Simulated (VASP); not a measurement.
Computed with PBE GGA with D3 dispersion (zero damping), VASP's PBE PAW potentials (set 64) (plane waves; VASP).

VASP input:

### INCAR
```
ALGO = Normal
EDIFF = 1E-7
ENCUT = 520
GGA = PE
ISIF = 2
ISMEAR = -5
IVDW = 11
LASPH = .TRUE.
LCHARG = .TRUE.
LMAXMIX = 4
LORBIT = 11
LREAL = .FALSE.
LWAVE = .FALSE.
NEDOS = 601
NELM = 100
PREC = Accurate
SYSTEM = InAs
```

File POSCAR:
```
InAs
1
    0.0000000000     3.0696470008     3.0696470008
    3.0696470008     0.0000000000     3.0696470008
    3.0696470008     3.0696470008     0.0000000000
In As
1 1
Direct
  0.0000000000   0.0000000000   0.0000000000
  0.2500000000   0.2500000000   0.2500000000
```

KPOINTS:
```
Automatic mesh
0
Gamma
12 12 12
0 0 0
```

POTCAR, in this order: In_d As (PBE.64 set). Program: vasp_std.

The run wrote:

OUTCAR:
```
 ion  position               nearest neighbor table
   1  0.000  0.000  0.000-   2 2.66   2 2.66   2 2.66   2 2.66
   2  0.250  0.250  0.250-   1 2.66   1 2.66   1 2.66   1 2.66
  LATTYP: Found a face centered cubic cell.
 ALAT       =     6.1392940016
 Subroutine PRICEL returns:
 Original cell was already a primitive cell.
 Subroutine GETGRP returns: Found 24 space group operations
The static configuration has the point symmetry T_d .
The dynamic configuration has the point symmetry T_d .
 Subroutine INISYM returns: Found 24 space group operations
 Subroutine IBZKPT returns following result:
 Found     72 irreducible k-points:

 Following reciprocal coordinates:
            Coordinates               Weight
  0.000000  0.000000  0.000000      1.000000
  0.083333  0.000000  0.000000      8.000000
  0.166667  0.000000  0.000000      8.000000
  0.250000  0.000000  0.000000      8.000000
  0.333333  0.000000  0.000000      8.000000
  0.416667  0.000000  0.000000      8.000000
  0.500000  0.000000  0.000000      4.000000
  0.083333  0.083333  0.000000      6.000000
  0.166667  0.083333  0.000000     24.000000
...
```

File OSZICAR:
```
       N       E                     dE             d eps       ncg     rms          rms(c)
DAV:   1     0.112510727091E+03    0.11251E+03   -0.84953E+03  1882   0.147E+03
DAV:   2     0.142685730457E+00   -0.11237E+03   -0.10956E+03  1947   0.322E+02
DAV:   3    -0.775876506569E+01   -0.79015E+01   -0.78489E+01  2457   0.896E+01
DAV:   4    -0.796750392801E+01   -0.20874E+00   -0.20863E+00  2174   0.164E+01
DAV:   5    -0.797557027484E+01   -0.80663E-02   -0.80660E-02  2721   0.281E+00    0.422E+00
DAV:   6    -0.773283212510E+01    0.24274E+00   -0.44352E-01  2775   0.120E+01    0.237E+00
DAV:   7    -0.771230020978E+01    0.20532E-01   -0.13443E-01  2604   0.343E+00    0.697E-01
DAV:   8    -0.771334881917E+01   -0.10486E-02   -0.12840E-02  2264   0.164E+00    0.186E-01
DAV:   9    -0.771401761169E+01   -0.66879E-03   -0.12995E-03  2267   0.465E-01    0.112E-01
DAV:  10    -0.771413042159E+01   -0.11281E-03   -0.17112E-04  2588   0.165E-01    0.764E-02
DAV:  11    -0.771417352101E+01   -0.43099E-04   -0.14679E-04  2017   0.131E-01    0.584E-02
DAV:  12    -0.771417529900E+01   -0.17780E-05   -0.10243E-05  2037   0.268E-02    0.170E-02
DAV:  13    -0.771417552334E+01   -0.22433E-06   -0.19767E-06  2337   0.939E-03    0.999E-03
DAV:  14    -0.771417574374E+01   -0.22040E-06   -0.15286E-07  1910   0.428E-03    0.358E-03
DAV:  15    -0.771417595095E+01   -0.20721E-06   -0.46952E-08  1166   0.259E-03    0.650E-04
DAV:  16    -0.771417599204E+01   -0.41087E-07   -0.93644E-09  1036   0.109E-03
   1 F= -.81399904E+01 E0= -.81399904E+01  d E =0.000000E+00
```

### OUTCAR
```
------------------------ aborting loop because EDIFF is reached ----------------------------------------
 Edisp (eV)   -0.42581
  FORCE on cell =-STRESS in cart. coord.  units (eV):
  Direction    XX          YY          ZZ          XY          YZ          ZX
  --------------------------------------------------------------------------------------
  Total      -0.00868    -0.00868    -0.00868     0.00000     0.00000     0.00000
  in kB      -0.24036    -0.24036    -0.24036     0.00000     0.00000     0.00000
  external pressure =       -0.24 kB  Pullay stress =        0.00 kB
  volume of cell :       57.85
      direct lattice vectors                 reciprocal lattice vectors
     0.000000000  3.069647001  3.069647001    -0.162885179  0.162885179  0.162885179
     3.069647001  0.000000000  3.069647001     0.162885179 -0.162885179  0.162885179
     3.069647001  3.069647001  0.000000000     0.162885179  0.162885179 -0.162885179
  FREE ENERGIE OF THE ION-ELECTRON SYSTEM (eV)
  ---------------------------------------------------
  free  energy   TOTEN  =        -8.1399903630 eV

  energy  without entropy=       -8.1399903630  energy(sigma->0) =       -8.13999036

 total charge

# of ion       s       p       d       tot
------------------------------------------
    1        0.849   0.691   9.883  11.423
    2        1.224   1.541   0.020   2.785
--------------------------------------------------
tot          2.073   2.232   9.903  14.208
```
(Selected blocks of OUTCAR.)

For a metal the tetrahedron method with Blöchl corrections gives inexact stress and forces.

The compound is InAs in the zinc blende structure. It was relaxed first.
